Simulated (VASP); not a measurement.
H on the O site in a 72-atom supercell of SnO₂ (space group P4_2/mnm). Calculation: HSE06 screened hybrid, VASP's PBE PAW potentials (set 64) (plane waves; VASP 6.6.1). Numerical set-up: PREC = Normal, LREAL = Auto, EDIFF = 1E-5, 400 eV cut-off, 1×1×1 Γ-centred mesh, Gaussian smearing of 0.050 eV, potentials Sn O H.

The supercell is sampled at Γ alone, which is coarse: total energies, pressure and levels can be off, energies of defects by several tenths of an eV. Unless said otherwise, spin-orbit coupling is left out, though it shifts the bands of the heavy elements here.

The cell is small, and no image-charge or alignment corrections are applied, so charged states are rough. Cells without a magnetic element ran without spin where the electron count is even or the host is a metal, so triplet states are missed. The geometries are those relaxed with PBE.

| charge q | E(defect, q) − E(host) (eV) |
|---|---|
| +1 | 1.688 |
| 0 | 6.460 |

In the host supercell the valence-band maximum lies at 2.340 eV and the gap is 2.36 eV.

Q: With the elements' solids or diatomic molecules as reservoirs (μ(H) = -3.914 eV, μ(O) = -7.001 eV), what is the formation energy of the neutral defect?

A: E_f = 6.460 − (-3.914) + (-7.001) = 3.37 eV.

Q: Which of these charge states are stable as the Fermi level moves from the valence to the conduction band, and where are the transition levels above the valence-band maximum?

A: With E_f(q) = E(q) − E(host) + q(E_VBM + E_F) + const, the lowest state runs +1 over the whole gap, so no level between the computed states lies in it. At the conduction-band edge the two states are nearly level, closer than the errors of the small cell and the Γ-only sampling, so a level just below that edge can't be ruled out. Negative states are not part of this set.

Runs of the series that failed, ran out of time, didn't relax or are held back are left out.

The cell's shape comes from a PBE relaxation. The neutral defect, with its odd electron count, ran spin-polarised with one unpaired electron; the host and the +1 state ran without spin.
